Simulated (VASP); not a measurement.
Given:

```
CELL_PARAMETERS angstrom
      1.74467    -3.02185     0.00000
      1.74467     3.02185     0.00000
      0.00000     0.00000     5.59011
ATOMIC_POSITIONS crystal
  Tl 0.33333 0.66667 0.25000
  Tl 0.66667 0.33333 0.75000
```

Level of theory: PBE GGA with D4 dispersion, VASP's PBE PAW potentials (set 64) (plane waves; VASP 6.6.1). Settings: 520 eV cut-off, 12×12×7 Γ-centred mesh, first-order Methfessel-Paxton smearing of 0.10 eV, potentials Tl_d.

Problem. The ions and cell shape at fixed volume are relaxed. What does this cell relax into?

Solution. 
```
CELL_PARAMETERS angstrom
      1.77195    -3.06911     0.00000
      1.77195     3.06911     0.00000
      0.00000     0.00000     5.41927
ATOMIC_POSITIONS crystal
  Tl 0.33333 0.66667 0.25000
  Tl 0.66667 0.33333 0.75000
```
Space group P6_3/mmc (194), at a tolerance of 0.03 Å.

Problem. How much energy does the relaxation gain?

Solution. The energy (σ→0) changes by -4.3 meV/atom, in 3 ionic steps.

```tsv
step	E(σ→0) (eV)	max force (eV/Å)	pressure (GPa)	volume (Å³)
1	-5.1435	0.000	-0.03	58.94
2	-5.1471	0.000	-0.01	58.94
3	-5.1520	0.000	0.14	58.94
```

The compound is Tl in the hcp structure. This run relaxes it. Symmetry was kept, so distortions that lower it aren't found.
